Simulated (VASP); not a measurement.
A VASP calculation is set up with these files.

### KPOINTS
```
Automatic mesh
0
Gamma
10 10 6
0 0 0
```

POSCAR:
```
MnAs
1.0
  1.8170695796  -3.1472563619   0.0000000000
  1.8170695796   3.1472563619   0.0000000000
  0.0000000000   0.0000000000   5.4774554418
Mn As
2 2
direct
  0.0000000000   0.0000000000   0.5000000000
  0.0000000000   0.0000000000   0.0000000000
  0.3333330000   0.6666670000   0.2500000000
  0.6666670000   0.3333330000   0.7500000000
```

### INCAR
```
ALGO = Normal
EDIFF = 1E-7
EDIFFG = -0.01
ENCUT = 480
GGA = PE
IBRION = 2
ISIF = 3
ISMEAR = 1
ISPIN = 2
LASPH = .TRUE.
LCHARG = .FALSE.
LMAXMIX = 4
LORBIT = 10
LREAL = .FALSE.
LWAVE = .FALSE.
MAGMOM = 2.9 2.9 -0.1 -0.1
NELM = 100
NSW = 40
PREC = Accurate
PSTRESS = 10
SIGMA = 0.1
SYSTEM = MnAs
```

POTCAR, in this order: Mn_pv As (PBE.64 set). Program: vasp_std.

### Question
Translate this PBE calculation to Quantum ESPRESSO's pw.x.

### Answer
One equivalent input (not run):
```
&CONTROL
  calculation = 'vc-relax'
  pseudo_dir = './pseudo'
  outdir = './out'
  tprnfor = .true.
  tstress = .true.
  nstep = 40
  forc_conv_thr = 0.00039
/
&SYSTEM
  ibrav = 0
  nat = 4
  ntyp = 2
  ecutwfc = 96
  occupations = 'smearing'
  smearing = 'methfessel-paxton'
  degauss = 0.00735
  input_dft = 'pbe'
  nspin = 2
  starting_magnetization(1) = 0.29
  starting_magnetization(2) = -0.01
/
&ELECTRONS
  conv_thr = 7.3e-09
  electron_maxstep = 100
/
&IONS
/
&CELL
  press = 10
/
ATOMIC_SPECIES
  Mn 54.938 Mn.upf
  As 74.922 As.upf
CELL_PARAMETERS angstrom
     1.8170696   -3.1472564   -0.0000000
     1.8170696    3.1472564    0.0000000
     0.0000000    0.0000000    5.4774554
ATOMIC_POSITIONS crystal
  Mn   0.0000000  0.0000000  0.5000000
  Mn   0.0000000  0.0000000  0.0000000
  As   0.3333330  0.6666670  0.2500000
  As   0.6666670  0.3333330  0.7500000
K_POINTS automatic
  10 10 6 0 0 0
```
What does not carry over: the potentials are each code's own (VASP's PAW set, PseudoDojo norm-conserving files in pw.x), so ENCUT and ecutwfc are chosen apart and not converted; conv_thr bounds pw.x's estimated SCF error, while EDIFF bounds the energy change between steps; starting_magnetization is a fraction of the valence charge and MAGMOM a moment in μB, so they match only roughly; forc_conv_thr acts on force components and is met together with etot_conv_thr.

The compound is MnAs in the NiAs type structure. It was relaxed first under an external pressure of 1 GPa.
